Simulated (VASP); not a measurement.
# Ga2BiIO8 (a cell with a defect) in VASP: notebook, part 2 of 2

VASP 6.6.1.

### 3 Single point, PBE

Input file INCAR:

```
ALGO     = Fast           # electronic algorithm
EDIFF    = 1E-6           # SCF threshold, eV
ENCUT    = 520            # plane-wave cutoff, eV
GGA      = PE             # functional
ISIF     = 2              # what is computed and relaxed
ISMEAR   = -1             # smearing method
LASPH    = True           # aspherical terms in the spheres
LCHARG   = True           # write CHGCAR
LELF     = True           # ELF
LREAL    = False          # projectors in reciprocal space
LVHAR    = True         
LWAVE    = False          # write WAVECAR
NBANDS   = 60             # bands
NELM     = 100            # most SCF steps
PREC     = Accurate       # precision mode
SIGMA    = 0.05           # smearing width, eV
```

Input file KPOINTS:

```
k-points
0
Gamma
  4 2 3
```

Input file POSCAR:

```
Ga2BiIO8
1.0
    4.0517010000      0.0277100000      0.0568810000
    1.9720260000     -7.6737480000     -0.1170350000
   -0.0819950000     -0.1079600000     -5.9021650000
O Ga I Bi
8 2 1 1
Direct
    0.2245763978      0.5933469661      0.5325575900
    0.8131929599      0.3813647525     -0.0568213181
    0.7969916102      0.4028542679      0.4986986353
    0.2101145555      0.6055078311      0.9450886102
    0.5961831259      0.8053386745      0.7379788062
    0.3968959758      0.1847466760      0.2847865169
    0.9695350709     -0.0191818802      1.0078059620
    0.0317427943      0.9693253674      0.4633104238
    0.0913866194      0.8453462876      0.7479616479
    0.9382410719      0.1596439092      0.2449567515
    0.2725442163      0.3999126991      0.7389952339
    0.6303692149      0.6415817626      0.2638270041
```

Potentials or basis: VASP PAW PBE potentials, release 64 (O, Ga_d, I, Bi_d).

Launch:

```sh
$ cat potpaw_PBE.64/O/POTCAR potpaw_PBE.64/Ga_d/POTCAR potpaw_PBE.64/I/POTCAR potpaw_PBE.64/Bi_d/POTCAR > POTCAR
$ mpirun -np 1 vasp_std > vasp.out
```

OUTCAR:

```text
EDIFF = 1E-6
   ENCUT = 520
   GGA = PE
   ISIF = 2
   ISMEAR = -1
   LASPH = True
   LREAL = False
   NELM = 100
   PREC = Accurate

 ion  position               nearest neighbor table
   1  0.225  0.593  0.533-  11 1.90   9 2.36  12 2.40  12 2.79
   2  0.813  0.381  0.943-  11 2.28  10 2.42  11 2.44  12 2.82
   3  0.797  0.403  0.499-  12 2.27  11 2.36  10 2.44  11 2.59
   4  0.210  0.606  0.945-  11 2.03   9 2.14  12 2.57
   5  0.596  0.805  0.738-   9 2.00   9 2.11
[... 1103 lines left out ...]
  external PRESSURE =    -119.8323391 kB  Pullay stress =       0.0000000 kB

 VOLUME and BASIS-vectors are now :
 -----------------------------------------------------------------------------
  energy-cutoff  :      520.00
  volume of cell :      183.73
      direct lattice vectors                 reciprocal lattice vectors
     4.051701000  0.027710000  0.056881000     0.246440658  0.063401065 -0.004583349
     1.972026000 -7.673748000 -0.117035000     0.000856726 -0.130130374  0.002368390
    -0.081995000 -0.107960000 -5.902165000     0.002358037  0.003191392 -0.169520488

 POSITION                                       TOTAL-FORCE (eV/Angst)
 -----------------------------------------------------------------------------------
      2.03635     -4.60447     -3.19991        -0.500894     -1.296152      1.424000
      3.96954     -3.00579     -5.56517         0.466706      0.366806     -0.411438
      3.98272     -3.12316     -2.94522         0.728265      0.998935      0.443903
      1.96791     -4.74272     -5.63698        -0.201863      0.569523     -0.728939
      3.94319     -6.24312     -4.41601         0.326152     -0.051975      0.318190
      1.94908     -1.43745     -1.67990         0.696005     -0.488499      0.275638
      5.86182     -7.50053     -0.10571         0.260676     -0.109845     -0.120748
      2.00216     -7.48750     -2.84617        -0.105591      0.380945     -0.294251
      1.97599     -6.56519     -4.50833        -0.274480     -0.434857     -0.222024
      4.09621     -1.22551     -1.41109        -0.606093      0.621445      0.402641
      1.83231     -3.14106     -4.39297        -0.866984     -1.313246     -0.702990
      3.79765     -4.93435     -1.59638         0.078103      0.756920     -0.383981
 -----------------------------------------------------------------------------------
    total drift:                                0.000532      0.002658      0.000503

  FREE ENERGIE OF THE ION-ELECTRON SYSTEM (eV)
  ---------------------------------------------------
  free  energy   TOTEN  =       -57.0783997426 eV

  energy  without entropy=      -56.9699868726  energy(sigma->0) =      -57.02419331
```

OSZICAR:

```text
N       E                     dE             d eps       ncg     rms          rms(c)
DAV:   1     0.126576997488E+04    0.12658E+04   -0.44215E+04  1908   0.214E+03
DAV:   2     0.170670402906E+03   -0.10951E+04   -0.10322E+04  1912   0.647E+02
DAV:   3    -0.540448630953E+02   -0.22472E+03   -0.21555E+03  1976   0.228E+02
[... 14 lines left out ...]
RMM:  18    -0.570784824833E+02   -0.22053E-04   -0.56936E-04  2741   0.989E-02    0.146E-01
RMM:  19    -0.570784395925E+02    0.42891E-04   -0.19635E-04  2809   0.628E-02    0.925E-02
RMM:  20    -0.570783967733E+02    0.42819E-04   -0.61712E-05  2676   0.341E-02    0.300E-02
RMM:  21    -0.570783989401E+02   -0.21668E-05   -0.25900E-05  2396   0.194E-02    0.145E-02
RMM:  22    -0.570783997426E+02   -0.80259E-06   -0.87084E-06  2135   0.140E-02
   1 F= -.57078400E+02 E0= -.57024193E+02  d E =-.108413E+00
```

Run time: 3.7 min. Hardware: 1 thread of AMD EPYC 9R45 (Zen 5), shared host; peak memory 0.32 GiB.

What came out:

```
Free energy            : -57.0784 eV
Pressure               : -12.0 GPa
Largest force          : 1.990 eV/Å
Band gap on the k mesh : none (metal or under the smearing width)
```

Forces in eV/Å, atoms in the order of the input:
```
O   -0.501 -1.296  1.424
O    0.467  0.367 -0.411
O    0.728  0.999  0.444
O   -0.202  0.570 -0.729
O    0.326 -0.052  0.318
O    0.696 -0.488  0.276
O    0.261 -0.110 -0.121
O   -0.106  0.381 -0.294
Ga  -0.274 -0.435 -0.222
Ga  -0.606  0.621  0.403
I   -0.867 -1.313 -0.703
Bi   0.078  0.757 -0.384
```

Caveat: the k mesh is coarse (spacing up to 0.41 Å⁻¹), so the values aren't converged; spin-orbit coupling is left out, which moves the levels of the heavy elements.

### 4 Single point, PBE

Input file INCAR:

```
PREC = Accurate ; ENCUT = 520
EDIFF = 1E-6 ; ISMEAR = -1
SIGMA = 0.05 ; LREAL = False
LASPH = True ; NELM = 80
ALGO = Fast ; ISIF = 2
LWAVE = False ; LCHARG = False
GGA = PE ; NBANDS = 60
```

Input file KPOINTS:

```
Automatic mesh
0
Gamma
  4 2 3
```

Input file POSCAR:

```
Ga2BiIO8
1.0
    4.0517010000      0.0277100000      0.0568810000
    1.9720260000     -7.6737480000     -0.1170350000
   -0.0819950000     -0.1079600000     -5.9021650000
O Ga I Bi
8 2 1 1
Direct
    0.2157778870      0.6055873174      0.4957182238
    0.8433933411      0.3828931522     -0.0804939956
    0.8348061634      0.3955504100      0.4977335210
    0.2288118952      0.5968202484      0.9463800473
    0.6217357645      0.7916568335      0.7244743911
    0.3977308913      0.2042920993      0.2865416343
    1.0024447616     -0.0348173616      1.0308762819
    0.0430309590      0.9493094852      0.4532662520
    0.0746980264      0.8511851813      0.7489283069
    0.9399109808      0.1492870336      0.2380775984
    0.2556399202      0.4128486451      0.7505309176
    0.6342764207      0.6376844091      0.2633043777
```

Potentials or basis: VASP PAW PBE potentials, release 64 (O, Ga_d, I, Bi_d).

Launch:

```sh
$ cat potpaw_PBE.64/O/POTCAR potpaw_PBE.64/Ga_d/POTCAR potpaw_PBE.64/I/POTCAR potpaw_PBE.64/Bi_d/POTCAR > POTCAR
$ mpirun -np 1 vasp_std > vasp.out
```

OUTCAR:

```text
PREC = Accurate
   ENCUT = 520
   EDIFF = 1E-6
   ISMEAR = -1
   LREAL = False
   LASPH = True
   NELM = 80
   ISIF = 2
   GGA = PE

 ion  position               nearest neighbor table
   1  0.216  0.606  0.496-  11 2.09  12 2.27  12 2.65
   2  0.843  0.383  0.920-  11 2.03  11 2.51  12 2.90
   3  0.835  0.396  0.498-  11 2.27  12 2.30
   4  0.229  0.597  0.946-  11 1.87   9 2.24  12 2.53
   5  0.622  0.792  0.724-   9 2.01   9 2.16
   6  0.398  0.204  0.287-  10 2.02  10 2.16
   7  0.002  0.965  0.031-  10 1.91   9 1.91
   8  0.043  0.949  0.453-   9 1.88  10 1.96
   9  0.075  0.851  0.749-   8 1.88   7 1.91   5 2.01   5 2.16   4 2.24
  10  0.940  0.149  0.238-   7 1.91   8 1.96   6 2.02   6 2.16
  11  0.256  0.413  0.751-   4 1.87   2 2.03   1 2.09   3 2.27   2 2.51
  12  0.634  0.638  0.263-   1 2.27   3 2.30   4 2.53   1 2.65   2 2.90

  LATTYP: Found a triclinic cell.
 ALAT       =     5.9037217269
 B/A-ratio  =     2.5767644537
 C/A-ratio  =     1.6968757566
 COS(alpha) =     0.0077203506
 COS(beta)  =     0.6122716251
 COS(gamma) =     0.7685222989

  Lattice vectors:

 A1 = (   0.0819950000,   0.1079600000,   5.9021650000)
 A2 = (   6.1877170000,  -7.4301180000,  11.7441760000)
 A3 = (  -1.8900310000,   7.7817080000,   6.0192000000)

Analysis of symmetry for initial positions (statically):
=====================================================================
 Subroutine PRICEL returns:
 Original cell was already a primitive cell.

 Routine SETGRP: Setting up the symmetry group for a
 triclinic supercell.

 Subroutine GETGRP returns: Found  1 space group operations
 (whereof  1 operations were pure point group operations)
 out of a pool of  2 trial point group operations.

The static configuration has the point symmetry C_1 .

Analysis of symmetry for dynamics (positions and initial velocities):
[... 147 lines left out ...]
   AEXX    =    0.0000 exact exchange contribution
   IVDW    =     0    specifies the selected vdW correction
   LEPSILON=     F    determine dielectric tensor
   LRPA    =     F    only Hartree local field effects (RPA)
 non-spin polarized calculation
 RMM-DIIS sequential band-by-band and
  energy-cutoff  :      520.00
  volume of cell :      183.73
 maximum number of plane-waves:      4968
   NGX = 15   NGY = 29   NGZ = 21

 number of electron      96.0000026 magnetization

 Free energy of the ion-electron system (eV)
  ---------------------------------------------------
  ext. energy  EPLUGINS =         0.00000000
  ---------------------------------------------------
  free energy    TOTEN  =       -57.56716688 eV

  energy without entropy =      -57.45103283  energy(sigma->0) =      -57.50909985

 E-fermi :   2.5770     XC(G=0):  -9.7782

 val. band max:        2.5690342285   @ k =  -0.2500  -0.0000   0.3333
 cond. band min:       2.5977368630   @ k =   0.5000   0.5000  -0.0000
 fundamental gap:      0.0287026345
 Fermi energy:         2.5769974826

 k-point     1 :       0.0000    0.0000    0.0000
  band No.  band energies     occupation
      1     -20.3060      2.00000
      2     -20.2645      2.00000
      3     -20.1839      2.00000
      4     -20.1712      2.00000
      5     -20.1316      2.00000
      6     -17.5844      2.00000
[... 871 lines left out ...]
     59      11.5701      0.00000
     60      12.1658      0.00000

------------------------ aborting loop because EDIFF is reached ----------------------------------------

  FORCE on cell =-STRESS in cart. coord.  units (eV):
  Direction    XX          YY          ZZ          XY          YZ          ZX
  --------------------------------------------------------------------------------------
  -------------------------------------------------------------------------------------
  Total      -15.9559696     -6.1037371    -14.4327769     -1.1082839      0.2062313     -0.8143697
  in kB     -139.1388582    -53.2256597   -125.8563504     -9.6644302      1.7983735     -7.1014471
  external PRESSURE =    -106.0736227 kB  Pullay stress =       0.0000000 kB

 VOLUME and BASIS-vectors are now :
 -----------------------------------------------------------------------------
  energy-cutoff  :      520.00
  volume of cell :      183.73
      direct lattice vectors                 reciprocal lattice vectors
     4.051701000  0.027710000  0.056881000     0.246440658  0.063401065 -0.004583349
     1.972026000 -7.673748000 -0.117035000     0.000856726 -0.130130374  0.002368390
    -0.081995000 -0.107960000 -5.902165000     0.002358037  0.003191392 -0.169520488

 POSITION                                       TOTAL-FORCE (eV/Angst)
 -----------------------------------------------------------------------------------
      2.02785     -4.69466     -2.98441        -0.214099      0.007977     -0.304358
      4.09686     -3.01412     -5.42391         0.910700      0.387919     -0.685126
      4.12161     -3.06596     -2.93651         0.348442      0.315332      0.630210
      2.02642     -4.67568     -5.64253         0.057902     -0.725555     -0.422775
      4.02085     -6.13596     -4.33325        -0.195251     -0.279494      0.200393
      1.99086     -1.58760     -1.69250         0.423251      0.133167      0.589071
      1.91074     -7.40983     -0.29506         0.182860      0.143937      0.916089
      2.00925     -7.33250     -2.78391         0.081102     -0.603029     -0.311568
      1.91981     -6.61057     -4.51567         0.097209     -0.142101     -0.172463
      4.08311     -1.14525     -1.36918         0.022816      0.369818     -0.627885
      1.78838     -3.24204     -4.46353        -2.165744     -0.065791      1.647031
      3.80584     -4.90428     -1.59262         0.450812      0.457820     -1.458619
 -----------------------------------------------------------------------------------
    total drift:                                0.000540     -0.000399      0.000648

  FREE ENERGIE OF THE ION-ELECTRON SYSTEM (eV)
  ---------------------------------------------------
  free  energy   TOTEN  =       -57.5671668825 eV

  energy  without entropy=      -57.4510328273  energy(sigma->0) =      -57.50909985
```

stdout:

```text
POSCAR found type information on POSCAR O GaI Bi
 POSCAR found :  4 types and      12 ions
 scaLAPACK will be used
 LDA part: xc-table for (Slater+PW92), standard interpolation
 POSCAR, INCAR and KPOINTS ok, starting setup
 FFT: planning ... GRIDC
 FFT: planning ... GRID_SOFT
 FFT: planning ... GRID
 WAVECAR not read
 entering main loop
```

It took 3.7 min on 1 thread of AMD EPYC 9R45 (Zen 5), shared host; peak memory 0.33 GiB.

Results:

| Item | Value |
| --- | --- |
| Free energy | -57.5672 eV |
| Pressure | -10.6 GPa |
| Largest force | 2.722 eV/Å |
| Band gap on the k mesh | none (metal or under the smearing width) |

Forces on the atoms (eV/Å):
```
O   -0.214  0.008 -0.304
O    0.911  0.388 -0.685
O    0.348  0.315  0.630
O    0.058 -0.726 -0.423
O   -0.195 -0.279  0.200
O    0.423  0.133  0.589
O    0.183  0.144  0.916
O    0.081 -0.603 -0.312
Ga   0.097 -0.142 -0.172
Ga   0.023  0.370 -0.628
I   -2.166 -0.066  1.647
Bi   0.451  0.458 -1.459
```

Stress tensor (GPa, compression positive):
```
-13.91  -0.97  -0.71
 -0.97  -5.32   0.18
 -0.71   0.18 -12.59
```

Caveat: the k mesh is coarse (spacing up to 0.41 Å⁻¹), so the values aren't converged; spin-orbit coupling is left out, which moves the levels of the heavy elements.
